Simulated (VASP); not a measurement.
# Cu5C2 in VASP: a series of runs

The runs below take Cu5C2 through single point, with optB86b-vdW, rev-vdW-DF2.

Everything below comes from runs of VASP 6.6.1. Logs are shortened: lines on timing, memory, paths and dates and some standing lists are left out, and cuts for length are marked.

### Step 1. The structure

The cell holds a slab with vacuum, 7 atoms: a = 2.556 Å, b = 2.556 Å, c = 24.598 Å, α = 90.00°, β = 90.00°, γ = 120.00°.

The cell was built by a generator and needn't be a form met in nature.

### Step 2. Single point, optB86b-vdW

Contents of INCAR:

```
SYSTEM = Cu5C2
  PREC = Accurate
  ENCUT = 520
  EDIFF = 1E-6
  ISMEAR = -1
  SIGMA = 0.05
  LREAL = .FALSE.
  LASPH = .TRUE.
  NELM = 80
  ALGO = Fast
  ISIF = 2
  LWAVE = .FALSE.
  LCHARG = .FALSE.
  GGA = MK
  LUSE_VDW = .TRUE.
  AGGAC = 0.0
  PARAM1 = 0.1234
  PARAM2 = 1.0
  NBANDS = 40
```

Contents of KPOINTS:

```
regular mesh
0
G
  12 12 1
  0 0 0
```

Contents of POSCAR:

```
Cu5C2
1.0
    2.5560000000      0.0000000000      0.0000000000
   -1.2780000000      2.2135609321      0.0000000000
    0.0000000000      0.0000000000     24.5980000000
Cu C
5 2
Direct
    0.0000000000      0.0000000000      0.2642491259
    0.3333333333      0.6666666667      0.3490934222
    0.6666666667      0.3333333333      0.4339377185
    0.0000000000      0.0000000000      0.5187820148
    0.3333333333      0.6666666667      0.6036263111
    0.3333333333      0.6666666667      0.7357508741
    0.6666666667      0.3333333333      0.7357508741
```

Potentials or basis: VASP PAW PBE potentials, release 64 (Cu, C).

Launch:

```sh
cat potpaw_PBE.64/Cu/POTCAR potpaw_PBE.64/C/POTCAR > POTCAR
mpirun -np 1 vasp_std > vasp.out
```

OUTCAR:

```text
SYSTEM = Cu5C2
   PREC = Accurate
   ENCUT = 520
   EDIFF = 1E-6
   ISMEAR = -1
   LREAL = .FALSE.
   LASPH = .TRUE.
   NELM = 80
   ISIF = 2
   GGA = MK

 ion  position               nearest neighbor table
   1  0.000  0.000  0.264-   2 2.56   2 2.56   2 2.56
   2  0.333  0.667  0.349-   1 2.56   3 2.56   3 2.56   1 2.56   1 2.56   3 2.56
   3  0.667  0.333  0.434-   2 2.56   4 2.56   2 2.56   4 2.56   4 2.56   2 2.56
   4  0.000  0.000  0.519-   5 2.56   3 2.56   5 2.56   3 2.56   5 2.56   3 2.56
   5  0.333  0.667  0.604-   4 2.56   4 2.56   4 2.56
   6  0.333  0.667  0.736-   7 1.48   7 1.48   7 1.48
   7  0.667  0.333  0.736-   6 1.48   6 1.48   6 1.48

  LATTYP: Found a hexagonal cell.
 ALAT       =     2.5560000000
 C/A-ratio  =     9.6236306729

  Lattice vectors:

 A1 = (   2.5560000000,   0.0000000000,   0.0000000000)
 A2 = (  -1.2780000000,   2.2135609321,   0.0000000000)
 A3 = (   0.0000000000,   0.0000000000,  24.5980000000)

Analysis of symmetry for initial positions (statically):
=====================================================================
 Subroutine PRICEL returns:
 Original cell was already a primitive cell.

 Routine SETGRP: Setting up the symmetry group for a
 hexagonal supercell.

 Subroutine GETGRP returns: Found  6 space group operations
 (whereof  6 operations were pure point group operations)
 out of a pool of 24 trial point group operations.

The static configuration has the point symmetry C_3v.

Analysis of symmetry for dynamics (positions and initial velocities):
=====================================================================
 Subroutine PRICEL returns:
 Original cell was already a primitive cell.

 Routine SETGRP: Setting up the symmetry group for a
 hexagonal supercell.

 Subroutine GETGRP returns: Found  6 space group operations
 (whereof  6 operations were pure point group operations)
 out of a pool of 24 trial point group operations.

The dynamic configuration has the point symmetry C_3v.

 Subroutine INISYM returns: Found  6 space group operations
 (whereof  6 operations are pure point group operations),
 and found     1 'primitive' translations

----------------------------------------------------------------------------------------

                                     Primitive cell

  volume of cell :     139.1721

  direct lattice vectors                    reciprocal lattice vectors
     2.556000000  0.000000000  0.000000000     0.391236307  0.225880387  0.000000000
    -1.278000000  2.213560932  0.000000000     0.000000000  0.451760774  0.000000000
[... 98 lines left out ...]
   TEBEG  =    0.0;   TEEND  =   0.0 temperature during run
   PSTRESS=    0.0 pullay stress
   NELECT =      63.0000    total number of electrons
   NUPDOWN=      -1.0000    fix difference up-down
   EMIN   =  10.00;   EMAX   =-10.00  energy-range for DOS
   EFERMI =   0.00;   METHOD = LEGACY
   ISMEAR =    -1;   SIGMA  =   0.05  broadening in eV -4-tet -1-fermi 0-gaus
   EFERMI_NEDOS =   21; number of points for ismear=-14 and -15
   IALGO  =     68    algorithm
   IMIX   =      4    mixing-type and parameters
     AMIX     =   0.40;   BMIX     =  1.00
     AMIX_MAG =   1.60;   BMIX_MAG =  1.00
  volume/ion in A,a.u.               =      19.88       134.17
  Fermi-wavevector in a.u.,A,eV,Ry     =   1.257007  2.375398 21.498105  1.580066
  Thomas-Fermi vector in A             =   2.390687
   LORBIT       =      0    0 simple, 1 ext, 2 COOP (PROOUT), +10 PAW based schemes
   GGA     = MK    functional components
   LHFCALC =     F    Hartree Fock is set to
   AEXX    =    0.0000 exact exchange contribution
   IVDW_NL    =     1    kernel type
   BPARAM     = 6.3000
   IVDW    =     0    specifies the selected vdW correction
   LEPSILON=     F    determine dielectric tensor
   LRPA    =     F    only Hartree local field effects (RPA)
 non-spin polarized calculation
 RMM-DIIS sequential band-by-band and
  energy-cutoff  :      520.00
  volume of cell :      139.17
 maximum number of plane-waves:      3787
 NGX is ok and might be reduce to    20
   NGX =  9   NGY =  9   NGZ = 91

 number of electron      63.0000006 magnetization

 Free energy of the ion-electron system (eV)
  ---------------------------------------------------
  ext. energy  EPLUGINS =         0.00000000
  ---------------------------------------------------
  free energy    TOTEN  =       -19.57840054 eV

  energy without entropy =      -19.56216843  energy(sigma->0) =      -19.57028449

 E-fermi :   1.6400     XC(G=0):  -7.8131

 val. band max:        1.5961259864   @ k =   0.1667   0.1667   0.0000
 cond. band min:       1.6755691101   @ k =   0.2500   0.0833   0.0000
 fundamental gap:      0.0794431236
 Fermi energy:         1.6399945343

 k-point     1 :       0.0000    0.0000    0.0000
  band No.  band energies     occupation
      1     -17.0702      2.00000
      2      -7.3381      2.00000
      3      -6.5164      2.00000
      4      -5.6276      2.00000
      5      -5.0401      2.00000
      6      -3.8938      2.00000
[... 806 lines left out ...]
     39       7.6371      0.00000
     40       8.2903      0.00000

------------------------ aborting loop because EDIFF is reached ----------------------------------------

  FORCE on cell =-STRESS in cart. coord.  units (eV):
  Direction    XX          YY          ZZ          XY          YZ          ZX
  --------------------------------------------------------------------------------------
  -------------------------------------------------------------------------------------
  Total       -5.9552008     -5.9552008     -1.3656346      0.0000000      0.0000000      0.0000000
  in kB      -68.5574835    -68.5574835    -15.7214637      0.0000000      0.0000000      0.0000000
  external PRESSURE =     -50.9454769 kB  Pullay stress =       0.0000000 kB

 VOLUME and BASIS-vectors are now :
 -----------------------------------------------------------------------------
  energy-cutoff  :      520.00
  volume of cell :      139.17
      direct lattice vectors                 reciprocal lattice vectors
     2.556000000  0.000000000  0.000000000     0.391236307  0.225880387  0.000000000
    -1.278000000  2.213560932  0.000000000     0.000000000  0.451760774  0.000000000
     0.000000000  0.000000000 24.598000000     0.000000000  0.000000000  0.040653712

 POSITION                                       TOTAL-FORCE (eV/Angst)
 -----------------------------------------------------------------------------------
      0.00000      0.00000      6.50000         0.000000     -0.000000      0.122843
     -0.00000      1.47571      8.58700        -0.000000      0.000000      0.027903
      1.27800      0.73785     10.67400        -0.000000      0.000000      0.005871
      0.00000      0.00000     12.76100         0.000000     -0.000000     -0.010692
     -0.00000      1.47571     14.84800        -0.000000     -0.000000     -0.108074
     -0.00000      1.47571     18.09800         0.000000     -0.000000     -0.037433
      1.27800      0.73785     18.09800         0.000000     -0.000000     -0.000418
 -----------------------------------------------------------------------------------
    total drift:                                0.000003     -0.000001      0.000734

  FREE ENERGIE OF THE ION-ELECTRON SYSTEM (eV)
  ---------------------------------------------------
  free  energy   TOTEN  =       -19.5784005399 eV

  energy  without entropy=      -19.5621684334  energy(sigma->0) =      -19.57028449

Total vdW correction in eV:     12.0230083
```

It took 8.4 min on 1 thread of Intel Xeon Platinum 8259CL at 2.50GHz (Skylake/Cascade Lake), shared host; peak memory 0.69 GiB.

What came out:

| Quantity | Value |
| --- | --- |
| Free energy | -19.5784 eV |
| Largest force | 0.123 eV/Å |
| Band gap on the k mesh | none (metal or under the smearing width) |

Forces on the atoms (eV/Å):
```
Cu   0.000  0.000  0.123
Cu   0.000  0.000  0.028
Cu   0.000  0.000  0.006
Cu   0.000  0.000 -0.011
Cu   0.000  0.000 -0.108
C    0.000  0.000 -0.037
C    0.000  0.000  0.000
```

Caveat: the PAW data sets were made with another functional, which shifts forces and pressure a little.

### Step 3. Single point, rev-vdW-DF2

INCAR: that of step 2 with these lines changed.

```diff
@@ -17,3 +17,4 @@
   PARAM1 = 0.1234
-  PARAM2 = 1.0
+  PARAM2 = 0.711357
+  ZAB_VDW = -1.8867
   NBANDS = 40
```

KPOINTS is that of step 2.

POSCAR is that of step 2.

Potentials or basis: VASP PAW PBE potentials, release 64 (Cu, C).

Launch:

```sh
cat potpaw_PBE.64/Cu/POTCAR potpaw_PBE.64/C/POTCAR > POTCAR
mpirun -np 1 vasp_std > vasp.out
```

It took 8.5 min on 1 thread of Intel Xeon Platinum 8259CL at 2.50GHz (Skylake/Cascade Lake), shared host; peak memory 0.69 GiB.

Results (log left out):

| Quantity | Value |
| --- | --- |
| Free energy | -21.3601 eV |
| Largest force | 0.096 eV/Å |
| Band gap on the k mesh | none (metal or under the smearing width) |

Forces in eV/Å, atoms in the order of the input:
```
Cu   0.000  0.000  0.096
Cu   0.000  0.000  0.031
Cu   0.000  0.000  0.006
Cu   0.000  0.000 -0.013
Cu   0.000  0.000 -0.093
C    0.000  0.000 -0.033
C    0.000  0.000  0.006
```

Levels at points of the mesh, in eV from the Fermi level:
| k point | band 28 | band 29 | band 30 | band 31 | band 32 | band 33 | band 34 | band 35 | band 36 | band 37 |
| --- | --- | --- | --- | --- | --- | --- | --- | --- | --- | --- |
| (0.00, 0.00, 0.00) | -1.93 | -1.93 | -1.72 | -1.72 | -1.62 | -1.62 | -0.89 | -0.12 | 3.51 | 4.02 |
| (0.50, 0.00, 0.00) | -1.39 | -1.37 | -0.31 | 0.51 | 1.04 | 1.33 | 1.56 | 1.78 | 4.14 | 4.94 |

Caveat: the PAW data sets were made with another functional, which shifts forces and pressure a little.
